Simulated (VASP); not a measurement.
All values below come from PBE GGA, VASP's PBE PAW potentials (set 64) (plane waves; VASP 6.6.1).

VASP ran on this input.

File KPOINTS:
```
kpoints
0
Gamma
 7 7 4
0 0 0
```

File POSCAR:
```
Tm
5.574420
  0.3189189189  -0.5523837458   0.0000000000
  0.3189189189   0.5523837458   0.0000000000
  0.0000000000   0.0000000000   1.0000000000
Tm
2
Cartesian
  0.3189189189   0.1841282835   0.2500000000
  0.3189189189  -0.1841282835   0.7500000000
```

**INCAR**
```
LASPH = .TRUE.   # aspherical one-centre terms
MAGMOM = 2*2.0
GGA = PE   # PBE
ENCUT = 300
SYSTEM = Tm
ISMEAR = -1   # Fermi-Dirac
LWAVE = .FALSE.
LMAXMIX = 6
LREAL = .FALSE.   # projection in real space or not
NELM = 100   # most electronic steps
ISIF = 2   # forces and stress, cell fixed
PREC = Accurate
LCHARG = .FALSE.
EDIFF = 1E-6
ISPIN = 2   # spin-polarised
LORBIT = 11
SIGMA = 0.136
ALGO = Normal   # blocked Davidson
```

POTCAR, in this order: Tm (PBE.64 set). Program: vasp_std.

Output

**OSZICAR**
```
       N       E                     dE             d eps       ncg     rms          rms(c)
DAV:   1     0.267385362329E+03    0.26739E+03   -0.12757E+04  3645   0.365E+03
DAV:   2     0.372437752460E+02   -0.23014E+03   -0.22157E+03  3265   0.429E+02
DAV:   3     0.272221204697E+00   -0.36972E+02   -0.35680E+02  3878   0.128E+02
DAV:   4    -0.763633613385E+01   -0.79086E+01   -0.77799E+01  5365   0.495E+01
DAV:   5    -0.811049438467E+01   -0.47416E+00   -0.47187E+00  4527   0.173E+01    0.311E+01
DAV:   6    -0.872492858013E+01   -0.61443E+00   -0.14243E+00  4304   0.188E+01    0.147E+01
DAV:   7    -0.210102228092E+02   -0.12285E+02   -0.38269E+01  3215   0.769E+01    0.891E+01
DAV:   8    -0.949831920469E+01    0.11512E+02   -0.92866E+00  3183   0.655E+01    0.345E+01
DAV:   9    -0.833185539551E+01    0.11665E+01   -0.21946E+00  3764   0.247E+01    0.576E+00
DAV:  10    -0.830683721521E+01    0.25018E-01   -0.48279E-01  4968   0.847E+00    0.180E+00
DAV:  11    -0.832276570655E+01   -0.15928E-01   -0.12715E-01  4807   0.297E+00    0.180E+00
DAV:  12    -0.832602954258E+01   -0.32638E-02   -0.27826E-02  4510   0.106E+00    0.186E+00
DAV:  13    -0.832647922635E+01   -0.44968E-03   -0.16837E-03  4663   0.410E-01    0.202E+00
DAV:  14    -0.832627028052E+01    0.20895E-03   -0.66483E-04  4322   0.575E-01    0.166E+00
DAV:  15    -0.832933775248E+01   -0.30675E-02   -0.22655E-02  3962   0.354E+00    0.875E-01
DAV:  16    -0.833140916642E+01   -0.20714E-02   -0.40050E-03  4415   0.221E+00    0.716E-01
DAV:  17    -0.833106408996E+01    0.34508E-03   -0.62320E-03  4222   0.161E+00    0.412E-01
DAV:  18    -0.833143129114E+01   -0.36720E-03   -0.59439E-04  4885   0.785E-01    0.462E-01
DAV:  19    -0.833122873354E+01    0.20256E-03   -0.69036E-04  4086   0.692E-01    0.270E-01
DAV:  20    -0.833146408967E+01   -0.23536E-03   -0.48658E-04  4745   0.334E-01    0.224E-01
DAV:  21    -0.833147542618E+01   -0.11337E-04   -0.13644E-04  4204   0.331E-01    0.104E-01
DAV:  22    -0.833147081906E+01    0.46071E-05   -0.59018E-05  4670   0.107E-01    0.835E-02
DAV:  23    -0.833151289979E+01   -0.42081E-04   -0.74069E-05  4006   0.150E-01    0.694E-02
DAV:  24    -0.833153583054E+01   -0.22931E-04   -0.69021E-05  3594   0.241E-01    0.478E-02
DAV:  25    -0.833154035134E+01   -0.45208E-05   -0.22442E-05  4187   0.131E-01    0.487E-02
DAV:  26    -0.833153947437E+01    0.87697E-06   -0.14775E-05  3738   0.802E-02    0.365E-02
DAV:  27    -0.833154011562E+01   -0.64125E-06   -0.58424E-06  2653   0.215E-02
   1 F= -.83315401E+01 E0= -.79245850E+01  d E =-.813910E+00  mag=     2.3714
```

File OUTCAR:
```
------------------------ aborting loop because EDIFF is reached ----------------------------------------
  FORCE on cell =-STRESS in cart. coord.  units (eV):
  Direction    XX          YY          ZZ          XY          YZ          ZX
  --------------------------------------------------------------------------------------
  Total       -0.1296289     -0.1296288      0.7041168      0.0000000     -0.0000000      0.0000000
  in kB       -3.4030007     -3.4030004     18.4843874      0.0000000     -0.0000000      0.0000000
  external PRESSURE =       3.8927954 kB  Pullay stress =       0.0000000 kB
  volume of cell :       61.03
      direct lattice vectors                 reciprocal lattice vectors
     1.777788000 -3.079219000  0.000000000     0.281248383 -0.162378837  0.000000000
     1.777788000  3.079219000  0.000000000     0.281248383  0.162378837  0.000000000
     0.000000000  0.000000000  5.574420000     0.000000000  0.000000000  0.179390860
 POSITION                                       TOTAL-FORCE (eV/Angst)
 -----------------------------------------------------------------------------------
      1.77779      1.02641      1.39360         0.000000      0.000000      0.000000
      1.77779     -1.02641      4.18081        -0.000000      0.000000      0.000000
 -----------------------------------------------------------------------------------
    total drift:                               -0.000000      0.002332     -0.000013
  FREE ENERGIE OF THE ION-ELECTRON SYSTEM (eV)
  ---------------------------------------------------
  free  energy   TOTEN  =        -8.3315401156 eV

  energy  without entropy=       -7.5176299129  energy(sigma->0) =       -7.92458501

 total charge

# of ion       s       p       d       f       tot
--------------------------------------------------
    1        2.217   5.930   0.405  12.481  21.033
    2        2.217   5.930   0.405  12.481  21.033
--------------------------------------------------
tot          4.434  11.859   0.811  24.962  42.066

 magnetization (x)

# of ion       s       p       d       f       tot
--------------------------------------------------
    1        0.003  -0.029  -0.032   1.316   1.258
    2        0.003  -0.029  -0.032   1.316   1.258
--------------------------------------------------
tot          0.006  -0.057  -0.064   2.632   2.517
```
(Selected blocks of OUTCAR.)

At this cut-off the stress carries a Pulay error, which pulls relaxed volumes low.

The 4f electrons are in the valence, with neither a Hubbard U nor spin–orbit coupling. PBE puts the 4f bands at the Fermi level, where the broad smearing (0.136 eV) fills them partly: the entropy term is 0.81 eV per cell. The energy, stress and moment therefore depend on the smearing, and the moment isn't that of real Tm's local 4f shell. Only ferromagnetic order was run.

The structure is a typed hcp Tm crystal. The cell was not relaxed at this level.
